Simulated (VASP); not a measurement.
# MgH12Cl2O6 in VASP: further runs, part 2 of 2

VASP 6.6.1. Earlier steps stand in the parts before.

## (4) Molecular dynamics, PBE+D3(BJ)

Input file INCAR:

```
ALGO = Normal
EDIFF = 1E-5
ENCUT = 440
GGA = PE
GGA_COMPAT = False
IBRION = 0
ISIF = 2
ISMEAR = -1
ISYM = 0
IVDW = 12
LANGEVIN_GAMMA = 20 20 20 20
LASPH = True
LCHARG = False
LREAL = False
LWAVE = False
MAXMIX = 40
MDALGO = 3
NBANDS = 48
NELM = 120
NELMIN = 4
NSW = 40
POTIM = 0.5
PREC = Normal
RANDOM_SEED = 523651 0 0
SIGMA = 0.05
TEBEG = 250.0
TEEND = 250.0
```

Input file KPOINTS:

```
k-points
0
Gamma
  1 1 1
```

Input file POSCAR:

```
MgH12Cl2O6
1.0
    6.0495890000      0.0000000000      0.0000000000
    0.0000000000      6.0495890000      0.0000000000
    0.0000000000      0.0000000000      6.0495890000
O H Mg Cl
6 12 1 2
Direct
    0.8752184400      0.8863672600      0.8637912100
    0.6164854100      0.7125329000      0.2889342700
    0.1117246500      0.5928816800      0.6164436000
    0.4049065500     -0.0462221400      0.6490827500
    0.5858057000      0.4305334100     -0.0757211900
    0.1667071700      0.5591967600      0.1656070900
    0.8740288300      0.9797709200      0.7243180600
    0.9721087600      0.9661090100      0.9739777000
    0.6316491700      0.6151961400      0.1590496700
    0.6844426000      0.8578287500      0.2416301000
    0.0090598300      0.6715321700      0.7326449100
    0.0371390900      0.4477872300      0.5929382100
    0.3384358200     -0.0205860100      0.8077170700
    0.5250477500      0.0567460200      0.6102994100
    0.5460598400      0.2764097600     -0.0255951400
    0.6811480800      0.4010823000     -0.2029782600
    0.2405189600      0.5188830300      0.0206158700
    0.0937993300      0.4351382000      0.2220124000
    0.2990838700      0.7798984200      0.3936908000
    0.8279170800      0.1871999400      0.4725274400
    0.2640501700      0.0813874300      1.0991679900
```

Potentials or basis: VASP PAW PBE potentials, release 64 (O, H, Mg, Cl).

Run with:

```console
$ cat potpaw_PBE.64/O/POTCAR potpaw_PBE.64/H/POTCAR potpaw_PBE.64/Mg/POTCAR potpaw_PBE.64/Cl/POTCAR > POTCAR
$ mpirun -np 1 vasp_gam > vasp.out
```

OUTCAR:

```text
EDIFF = 1E-5
   ENCUT = 440
   GGA = PE
   IBRION = 0
   ISIF = 2
   ISMEAR = -1
   ISYM = 0
   IVDW = 12
   LASPH = True
   LREAL = False
   NELM = 120
   NELMIN = 4
   NSW = 40
   POTIM = 0.5
   PREC = Normal
   TEBEG = 250.0
 IVDW          = 12

 ion  position               nearest neighbor table
   1  0.875  0.886  0.864-   8 1.01   7 1.02
   2  0.616  0.713  0.289-   9 0.99  10 1.01  19 2.06
   3  0.112  0.593  0.616-  12 1.00  11 1.05  19 2.09
   4  0.405  0.954  0.649-  14 0.99  13 1.05  19 1.98
   5  0.586  0.431  0.924-  16 0.98  15 1.01
   6  0.167  0.559  0.166-  18 0.94  17 1.01  19 2.08
   7  0.874  0.980  0.724-   1 1.02
   8  0.972  0.966  0.974-   1 1.01
   9  0.632  0.615  0.159-   2 0.99
  10  0.684  0.858  0.242-   2 1.01
  11  0.009  0.672  0.733-   3 1.05
  12  0.037  0.448  0.593-   3 1.00
  13  0.338  0.979  0.808-   4 1.05
  14  0.525  0.057  0.610-   4 0.99
  15  0.546  0.276  0.974-   5 1.01
  16  0.681  0.401  0.797-   5 0.98
  17  0.241  0.519  0.021-   6 1.01
  18  0.094  0.435  0.222-   6 0.94
  19  0.299  0.780  0.394-   4 1.98   2 2.06   6 2.08   3 2.09  21 2.56
  20  0.828  0.187  0.473-
  21  0.264  0.081  0.099-  19 2.56

IMPORTANT INFORMATION: All symmetrisations will be switched off!
NOSYMM: (Re-)initialisation of all symmetry stuff for point group C_1.

[... 160 lines left out ...]
 Edisp (eV)   -1.32528

 E8    (eV) :    -0.3531
[... 188 lines left out ...]
  ENERGY OF THE ELECTRON-ION-THERMOSTAT SYSTEM (eV)
  ---------------------------------------------------
% ion-electron   TOTEN  =       -99.683149  see above
  kinetic energy EKIN   =         0.782929
  kin. lattice  EKIN_LAT=         0.000000  (temperature  288.43 K)
  nose potential ES     =         0.000000
  nose kinetic   EPS    =         0.000000
  ---------------------------------------------------
  total energy   ETOTAL =       -98.900220 eV

[... ionic steps 4 to 37 ...]

--------------------------------------- Ionic step       38  -------------------------------------------

 number of electron      64.0000026 magnetization

------------------------ aborting loop because EDIFF is reached ----------------------------------------
[... 133 lines left out ...]
--------------------------------------- Ionic step       40  -------------------------------------------

 number of electron      64.0000028 magnetization

 Free energy of the ion-electron system (eV)
  ---------------------------------------------------
  ext. energy  EPLUGINS =         0.00000000
  ---------------------------------------------------
  free energy    TOTEN  =       -98.29838030 eV

  energy without entropy =      -98.29838030  energy(sigma->0) =      -98.29838030

 E-fermi :  -0.6358     XC(G=0):  -7.7910

 val. band max:       -1.8941280275   @ k =   0.0000   0.0000   0.0000
 cond. band min:       2.7768878859   @ k =   0.0000   0.0000   0.0000
 fundamental gap:      4.6710159134
 Fermi energy:        -0.6358056819

 k-point     1 :       0.0000    0.0000    0.0000
  band No.  band energies     occupation
      1     -21.1437      2.00000
      2     -20.8572      2.00000
      3     -20.6809      2.00000
      4     -20.6237      2.00000
      5     -20.3314      2.00000
      6     -20.1460      2.00000
[... 36 lines left out ...]
     43       8.3601      0.00000
     44       8.7096      0.00000
 [bands above 44 left out]

------------------------ aborting loop because EDIFF is reached ----------------------------------------

 Edisp (eV)   -1.32875

 E8    (eV) :    -0.3545
[... 50 lines left out ...]
  ENERGY OF THE ELECTRON-ION-THERMOSTAT SYSTEM (eV)
  ---------------------------------------------------
% ion-electron   TOTEN  =       -99.627133  see above
  kinetic energy EKIN   =         0.487221
  kin. lattice  EKIN_LAT=         0.000000  (temperature  179.49 K)
  nose potential ES     =         0.000000
  nose kinetic   EPS    =         0.000000
  ---------------------------------------------------
  total energy   ETOTAL =       -99.139912 eV
```

Run time: 2.8 min. Hardware: 1 thread of Intel Xeon 6975P-C (Granite Rapids), shared host; peak memory 0.22 GiB.

Results:

| Property | Result |
| --- | --- |
| Dispersion energy per atom | -0.063 eV |

Step by step:
```csv
step,potential energy change (eV),largest force (eV/Å),pressure (GPa),volume (Å³),temperature (K)
1,0.0000,2.9564,-2.40,221.40,249
2,-0.0296,1.8323,-2.64,221.40,264
3,-0.0572,1.9023,-2.73,221.40,288
4,-0.0784,1.8022,-2.60,221.40,301
5,-0.0942,1.7145,-2.28,221.40,306
6,-0.1010,2.0822,-1.75,221.40,305
7,-0.0970,2.3048,-1.09,221.40,295
8,-0.0767,2.7095,-0.36,221.40,278
9,-0.0482,2.9567,0.36,221.40,268
10,-0.0252,3.0857,0.99,221.40,266
11,-0.0193,2.8563,1.44,221.40,265
12,-0.0327,2.2529,1.62,221.40,272
13,-0.0590,2.1474,1.55,221.40,276
14,-0.0840,1.7050,1.24,221.40,273
15,-0.0993,1.9513,0.70,221.40,275
16,-0.0954,2.2258,0.07,221.40,273
17,-0.0751,2.2223,-0.58,221.40,256
18,-0.0463,1.8090,-1.27,221.40,232
19,-0.0114,1.7912,-1.82,221.40,221
20,0.0187,1.9223,-2.25,221.40,217
21,0.0410,2.0916,-2.53,221.40,204
22,0.0493,2.2634,-2.62,221.40,188
23,0.0419,2.5022,-2.49,221.40,183
24,0.0225,2.6062,-2.20,221.40,192
25,-0.0020,2.5568,-1.72,221.40,203
26,-0.0243,2.4164,-1.16,221.40,207
27,-0.0367,2.1587,-0.53,221.40,198
28,-0.0360,1.8354,0.11,221.40,190
29,-0.0235,1.8937,0.70,221.40,192
30,-0.0135,2.4077,1.15,221.40,200
31,-0.0092,2.6641,1.42,221.40,206
32,-0.0174,2.4541,1.41,221.40,208
33,-0.0251,2.1965,1.18,221.40,197
34,-0.0315,2.5481,0.79,221.40,194
35,-0.0339,2.5741,0.29,221.40,196
36,-0.0382,2.2352,-0.32,221.40,196
37,-0.0375,1.7649,-0.93,221.40,187
38,-0.0287,1.6365,-1.48,221.40,175
39,-0.0129,1.9465,-1.94,221.40,174
40,-0.0012,2.1049,-2.19,221.40,179
```

Caveat: the k points lie up to 1.04 Å⁻¹ apart; the cutoff is under 1.25 times the usual one of these potentials, so pressure, stress and relaxed cells hold a basis-set (Pulay) error.
